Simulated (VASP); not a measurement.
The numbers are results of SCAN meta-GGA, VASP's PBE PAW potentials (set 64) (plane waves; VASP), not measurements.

VASP ran on this input.

**INCAR**
```
ISIF = 2
ENCUT = 520   # plane-wave cut-off (eV)
ALGO = Normal
LWAVE = .False.
LCHARG = .False.
NEDOS = 601   # DOS grid
LMIXTAU = .True.
LASPH = .True.   # aspherical one-centre terms
SYSTEM = Sn
LREAL = .False.
LORBIT = 11   # lm-projected
NELM = 100
ISMEAR = -5   # tetrahedra, Bloechl
LMAXMIX = 4   # l cut-off of mixed one-centre charges
METAGGA = SCAN
EDIFF = 1E-7
PREC = Accurate
```

**KPOINTS**
```
K-points
0
Gamma
  11 11 11
0 0 0
```

File KPOINTS_OPT:
```
k-points along high-symmetry lines
10
Line-mode
Reciprocal
  0.000000   0.000000   0.000000 ! GAMMA
  0.500000   0.000000   0.500000 ! X

  0.500000   0.000000   0.500000 ! X
  0.625000   0.250000   0.625000 ! U

  0.375000   0.375000   0.750000 ! K
  0.000000   0.000000   0.000000 ! GAMMA

  0.000000   0.000000   0.000000 ! GAMMA
  0.500000   0.500000   0.500000 ! L

  0.500000   0.500000   0.500000 ! L
  0.500000   0.250000   0.750000 ! W

  0.500000   0.250000   0.750000 ! W
  0.500000   0.000000   0.500000 ! X
```

File POSCAR:
```
Sn
1
    0.0000000000     3.2779800354     3.2779800354
    3.2779800354     0.0000000000     3.2779800354
    3.2779800354     3.2779800354     0.0000000000
Sn
2
Direct
  0.0000000000   0.0000000000   0.0000000000
  0.2500000000   0.2500000000   0.2500000000
```

POTCAR, in this order: Sn_d (PBE.64 set). Program: vasp_std.

What VASP printed:

File OUTCAR:
```
 ion  position               nearest neighbor table
   1  0.000  0.000  0.000-   2 2.84   2 2.84   2 2.84   2 2.84
   2  0.250  0.250  0.250-   1 2.84   1 2.84   1 2.84   1 2.84
  LATTYP: Found a face centered cubic cell.
 ALAT       =     6.5559600708
 Subroutine PRICEL returns:
 Original cell was already a primitive cell.
 Subroutine GETGRP returns: Found 48 space group operations
The static configuration has the point symmetry T_d .
 The point group associated with its full space group is O_h .
The dynamic configuration has the point symmetry T_d .
 Subroutine INISYM returns: Found 48 space group operations
 Subroutine IBZKPT returns following result:
 Found     56 irreducible k-points:

 Following reciprocal coordinates:
            Coordinates               Weight
  0.000000  0.000000  0.000000      1.000000
  0.090909  0.000000  0.000000      8.000000
  0.181818  0.000000  0.000000      8.000000
  0.272727  0.000000  0.000000      8.000000
  0.363636  0.000000  0.000000      8.000000
  0.454545  0.000000  0.000000      8.000000
  0.090909  0.090909  0.000000      6.000000
  0.181818  0.090909  0.000000     24.000000
...
```

File OSZICAR:
```
       N       E                     dE             d eps       ncg     rms          rms(c)
DAV:   1     0.149219542776E+03    0.14922E+03   -0.15500E+04  2018   0.227E+03
DAV:   2    -0.549270784650E+02   -0.20415E+03   -0.20222E+03  2016   0.453E+02
DAV:   3    -0.747985692307E+02   -0.19871E+02   -0.19768E+02  2256   0.152E+02
DAV:   4    -0.754565966507E+02   -0.65803E+00   -0.65715E+00  2290   0.304E+01
DAV:   5    -0.754824321609E+02   -0.25836E-01   -0.25820E-01  2762   0.561E+00    0.247E+00
DAV:   6    -0.716794857422E+02    0.38029E+01   -0.12088E+00  2402   0.203E+01    0.113E+00
DAV:   7    -0.713323711190E+02    0.34711E+00   -0.42398E-01  2114   0.773E+00    0.696E-01
DAV:   8    -0.717130053133E+02   -0.38063E+00   -0.46198E-01  2016   0.621E+00    0.374E-01
DAV:   9    -0.715809282571E+02    0.13208E+00   -0.10409E-01  2016   0.425E+00    0.378E-01
DAV:  10    -0.718296855217E+02   -0.24876E+00   -0.19565E-01  2016   0.558E+00    0.427E-01
DAV:  11    -0.715492835360E+02    0.28040E+00   -0.21186E-01  2016   0.514E+00    0.337E-01
DAV:  12    -0.717518081236E+02   -0.20252E+00   -0.37821E-01  2016   0.700E+00    0.271E-01
DAV:  13    -0.717510174186E+02    0.79071E-03   -0.17521E-02  2020   0.152E+00    0.321E-01
DAV:  14    -0.716758829459E+02    0.75134E-01   -0.23286E-01  2048   0.561E+00    0.184E-01
DAV:  15    -0.717477279828E+02   -0.71845E-01   -0.15617E-01  2016   0.497E+00    0.188E-01
DAV:  16    -0.717460623846E+02    0.16656E-02   -0.40802E-03  2594   0.781E-01    0.202E-01
DAV:  17    -0.717439401356E+02    0.21222E-02   -0.16295E-03  2018   0.535E-01    0.189E-01
DAV:  18    -0.717869276726E+02   -0.42988E-01   -0.28277E-01  2018   0.591E+00    0.154E-01
DAV:  19    -0.717791621561E+02    0.77655E-02   -0.17176E-02  2016   0.150E+00    0.192E-01
DAV:  20    -0.717717751840E+02    0.73870E-02   -0.50141E-03  2054   0.883E-01    0.158E-01
DAV:  21    -0.717714310685E+02    0.34412E-03   -0.66175E-05  2350   0.103E-01    0.155E-01
DAV:  22    -0.717674586198E+02    0.39724E-02   -0.23255E-03  2016   0.593E-01    0.122E-01
DAV:  23    -0.717704567541E+02   -0.29981E-02   -0.47145E-03  2016   0.799E-01    0.179E-01
DAV:  24    -0.717716808097E+02   -0.12241E-02   -0.55491E-03  2016   0.833E-01    0.198E-01
DAV:  25    -0.717717544872E+02   -0.73678E-04   -0.44181E-03  2016   0.608E-01    0.117E-01
DAV:  26    -0.717739839088E+02   -0.22294E-02   -0.38296E-03  2016   0.713E-01    0.883E-02
DAV:  27    -0.717747211043E+02   -0.73720E-03   -0.13734E-03  2020   0.361E-01    0.728E-02
DAV:  28    -0.717748990335E+02   -0.17793E-03   -0.30403E-03  2016   0.590E-01    0.469E-02
DAV:  29    -0.717750867070E+02   -0.18767E-03   -0.70989E-04  2016   0.287E-01    0.390E-02
DAV:  30    -0.717742727333E+02    0.81397E-03   -0.30492E-03  2018   0.610E-01    0.189E-02
DAV:  31    -0.717741146945E+02    0.15804E-03   -0.49598E-04  2090   0.280E-01    0.149E-02
DAV:  32    -0.717742074412E+02   -0.92747E-04   -0.19506E-04  2066   0.138E-01    0.173E-02
DAV:  33    -0.717742121833E+02   -0.47421E-05   -0.96319E-06  2190   0.328E-02    0.177E-02
DAV:  34    -0.717741930199E+02    0.19163E-04   -0.54500E-05  2016   0.894E-02    0.136E-02
DAV:  35    -0.717741042241E+02    0.88796E-04   -0.61475E-05  2020   0.780E-02    0.136E-02
DAV:  36    -0.717741033662E+02    0.85791E-06   -0.52570E-05  2032   0.828E-02    0.144E-02
DAV:  37    -0.717740851883E+02    0.18178E-04   -0.77451E-06  2454   0.360E-02    0.123E-02
DAV:  38    -0.717740406783E+02    0.44510E-04   -0.40713E-06  2082   0.211E-02    0.829E-03
DAV:  39    -0.717740145159E+02    0.26162E-04   -0.45274E-06  2016   0.254E-02    0.635E-03
DAV:  40    -0.717740016532E+02    0.12863E-04   -0.16930E-06  2016   0.150E-02    0.487E-03
DAV:  41    -0.717739936029E+02    0.80503E-05   -0.18725E-06  2020   0.157E-02    0.448E-03
DAV:  42    -0.717739928474E+02    0.75548E-06   -0.12233E-06  2032   0.130E-02    0.421E-03
DAV:  43    -0.717739963046E+02   -0.34572E-05   -0.46228E-06  2016   0.246E-02    0.368E-03
DAV:  44    -0.717740071652E+02   -0.10861E-04   -0.72338E-06  2016   0.295E-02    0.298E-03
DAV:  45    -0.717740123543E+02   -0.51891E-05   -0.15474E-06  2136   0.137E-02    0.254E-03
DAV:  46    -0.717740187702E+02   -0.64159E-05   -0.26818E-06  2016   0.196E-02    0.177E-03
DAV:  47    -0.717740271576E+02   -0.83874E-05   -0.27228E-06  2016   0.183E-02    0.110E-03
DAV:  48    -0.717740314981E+02   -0.43405E-05   -0.13891E-06  2024   0.134E-02    0.645E-04
DAV:  49    -0.717740365779E+02   -0.50798E-05   -0.11702E-06  2028   0.120E-02    0.196E-04
DAV:  50    -0.717740364968E+02    0.81092E-07   -0.11754E-07  1666   0.382E-03
   1 F= -.71774036E+02 E0= -.71774036E+02  d E =0.000000E+00
       N       E                     dE             ncg
       N       E                     dE             ncg
```

File OUTCAR:
```
------------------------ aborting loop because EDIFF is reached ----------------------------------------
  FORCE on cell =-STRESS in cart. coord.  units (eV):
  Direction    XX          YY          ZZ          XY          YZ          ZX
  --------------------------------------------------------------------------------------
  Total       -0.0413909     -0.0413909     -0.0413909     -0.0000000     -0.0000000      0.0000000
  in kB       -0.9413826     -0.9413826     -0.9413826     -0.0000000     -0.0000000      0.0000000
  external PRESSURE =      -0.9413826 kB  Pullay stress =       0.0000000 kB
  volume of cell :       70.44
      direct lattice vectors                 reciprocal lattice vectors
     0.000000000  3.277980035  3.277980035    -0.152532961  0.152532961  0.152532961
     3.277980035  0.000000000  3.277980035     0.152532961 -0.152532961  0.152532961
     3.277980035  3.277980035  0.000000000     0.152532961  0.152532961 -0.152532961
 POSITION                                       TOTAL-FORCE (eV/Angst)
 -----------------------------------------------------------------------------------
      0.00000      0.00000      0.00000        -0.000000     -0.000000      0.000000
      1.63899      1.63899      1.63899         0.000000      0.000000     -0.000000
 -----------------------------------------------------------------------------------
    total drift:                                0.000000      0.000000      0.000000
  FREE ENERGIE OF THE ION-ELECTRON SYSTEM (eV)
  ---------------------------------------------------
  free  energy   TOTEN  =       -71.7740364968 eV

  energy  without entropy=      -71.7740364968  energy(sigma->0) =      -71.77403650

 total charge

# of ion       s       p       d       tot
------------------------------------------
    1        1.166   1.156   9.960  12.282
    2        1.166   1.156   9.960  12.282
--------------------------------------------------
tot          2.332   2.312  19.921  24.564
```
(Selected blocks of OUTCAR.)

For a metal the tetrahedron method with Blöchl corrections gives inexact stress and forces.

The compound is Sn in the diamond structure, grey tin, stable below 13 °C. It was relaxed first.
